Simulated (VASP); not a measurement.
Given:

```
KMgF3
1.0
    3.97847     0.00000     0.00000
    0.00000     3.97847     0.00000
    0.00000     0.00000     3.97847
K Mg F
1 1 3
Direct
  0.50016   0.49224   0.47707
  0.98826   0.98758   0.00489
  0.99634   0.50881   0.03334
  0.49909   0.01705   0.97051
  0.01615   0.99432   0.51419
```

These are PBE GGA, VASP's PBE PAW potentials (set 64) (plane waves; VASP) values and carry that method's errors. Run with 400 eV cut-off, 5×5×5 Γ-centred mesh, Fermi-Dirac smearing of 0.050 eV, potentials K_sv Mg F.

At this cut-off the stress carries a Pulay error, which pulls relaxed volumes low.

Question: Which forces act on the atoms, in eV/Å?

Answer: 
```tsv
atom	Fx	Fy	Fz
K1	-0.047	0.051	0.303
Mg2	0.448	0.738	0.079
F3	-0.020	-0.681	-0.269
F4	-0.137	-0.173	0.416
F5	-0.244	0.065	-0.529
```

Question: Give the stress tensor in GPa (positive for a compressed cell).

Answer: 
```
-3.74  -0.04   0.08
-0.04  -3.49  -0.02
 0.08  -0.02  -3.89
```
The pressure is its mean diagonal, -3.71 GPa.

The structure comes from a computed database's KMgF3 entry; how it stands against other phases isn't given here. The cell was not relaxed at this level, atoms are displaced from their ideal sites.
